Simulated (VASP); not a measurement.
O vacancy in a 96-atom supercell of HfO$_{2}$ (space group P2_1/c). Method: PBE GGA, VASP's PBE PAW potentials (set 64) (plane waves; VASP 6.6.1). Numerical set-up: PREC = Normal, LREAL = Auto, EDIFF = 1E-5, 400 eV cut-off, 1×1×1 Γ-centred mesh, Gaussian smearing of 0.050 eV, potentials Hf O.

The supercell is sampled at Γ alone, which is coarse: total energies, pressure and levels can be off, energies of defects by several tenths of an eV. Unless said otherwise, spin-orbit coupling is left out, though it shifts the bands of the heavy elements here. The +1 and -1 cells ran with spin polarisation; the host, neutral and +2 cells ran without.

The cell is small, and no image-charge or alignment corrections are applied, so charged states are rough. Cells without a magnetic element ran without spin where the electron count is even or the host is a metal, so triplet states are missed.

```csv
charge q,"E(defect, q) − E(host) (eV)"
+2,-0.218
+1,5.453
0,11.261
-1,18.355
```

In the host supercell the valence-band maximum lies at 3.293 eV and the gap is 3.96 eV.

Problem. With the elements' solids or diatomic molecules as reservoirs (μ(O) = -4.944 eV), what is the formation energy of the neutral defect?

Solution. E_f = 11.261 + (-4.944) = 6.32 eV. (PBE overbinds O₂, which shifts this value.)

Problem. Where do the levels between neighbouring charge states lie, counted from the valence-band maximum?

Solution. With ε(q/q−1) = E(q−1) − E(q) − E_VBM: ε(+2/+1) = 2.38 eV, inside the gap; ε(+1/0) = 2.51 eV, inside the gap; ε(0/-1) = 3.80 eV, inside the gap. Further states are not part of this set, so this doesn't settle which are stable.

Runs of the series that failed, ran out of time, didn't relax or are held back are left out.

In the +1 and -1 cells the total moment is held at one unpaired electron (NUPDOWN), so these need not be the lowest spin states.
